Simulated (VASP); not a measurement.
Set up this calculation in VASP 6.6.1, as the native input.

```yaml
Task: relaxation of the atoms
Functional: r2SCAN
Potentials_or_basis: VASP PAW PBE potentials, release 64 (Be, Ru_pv)
Cutoff: 520 eV
k_mesh: 12 × 12 × 7
Occupations: methfessel-paxton, width 0.1 eV
Spin: no spin polarisation
Further_INCAR_settings: ALGO = Normal; EDIFF = 1e-07; IBRION = 2; EDIFFG = -0.005; NSW = 40
```

The structure of BeRu lies in POSCAR:

```
BeRu
1.0
    2.4993717800      0.0000000000      0.0000000000
   -1.2496858900      2.1645194500      0.0000000000
    0.0000000000      0.0000000000      3.7955181000
Be Ru
1 1
Direct
   -0.0090370000     -0.0228420000      0.5047420000
    0.6787620000      0.3351700000     -0.0024890000
```

The cell was built by a generator and needn't be a form met in nature.

The cell isn't the ideal one: atoms moved at random, drawn with an rms of 0.05 Å.

These files were run (other wordings do the same):

INCAR

```
SYSTEM = BeRu
PREC = Accurate
ENCUT = 520
EDIFF = 1E-7
ISMEAR = 1
SIGMA = 0.1
LREAL = .FALSE.
LASPH = .TRUE.
NELM = 80
ALGO = Normal
ISIF = 2
LWAVE = .FALSE.
LCHARG = .FALSE.
METAGGA = R2SCAN
LMIXTAU = .TRUE.
IBRION = 2
NSW = 40
EDIFFG = -0.005
```

KPOINTS

```
regular mesh
0
G
  12 12 7
  0 0 0
```

Potentials or basis: VASP PAW PBE potentials, release 64 (Be, Ru_pv).

The run is started by

```sh
$ cat potpaw_PBE.64/Be/POTCAR potpaw_PBE.64/Ru_pv/POTCAR > POTCAR
$ mpirun -np 1 vasp_std > vasp.out
```

Results of the run:

The energy gained by relaxing is 4.3 meV/atom. The ionic steps are 7 and the pressure after relaxing is 34.7 GPa. The band gap on the k mesh is none (metal or under the smearing width).

Caveat: the PAW data sets were made with another functional, which shifts forces and pressure a little.

Run time: 13 min on 1 thread of Intel(R) Xeon(R) 6975P-C (Granite Rapids) (shared host), peak memory 0.26 GiB.
